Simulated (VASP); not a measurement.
Data:

```
AlSb
1.0
    0.00000     3.07000     3.07000
    3.07000     0.00000     3.07000
    3.07000     3.07000     0.00000
Al Sb
1 1
Cartesian
  0.00000   0.00000   0.00000
  1.53500   1.53500   1.53500
```

Level of theory: PBE GGA, VASP's PBE PAW potentials (set 64) (plane waves; VASP). Numerical set-up: PREC = Normal, 350 eV cut-off, 4×4×4 Γ-centred mesh, Gaussian smearing of 0.010 eV, potentials Al_GW Sb_d_GW.

Unless said otherwise, spin-orbit coupling is left out, though it shifts the bands of the heavy elements here.

Question: Predict the energy per atom (σ→0), pressure, band gap (on the k-mesh) with the smallest direct gap where there is one.

Answer: 
```yaml
band gap (on the k-mesh): 1.21 eV
smallest direct gap (on the k-mesh): 1.59 eV
energy per atom (σ→0): -4.052 eV/atom
pressure: 2.00 GPa
```

The compound is AlSb in the zinc blende structure. The cell was not relaxed at this level. The k-mesh is coarse (spacing up to 0.44 per Å, 2π included), so the numbers may not be converged in it.
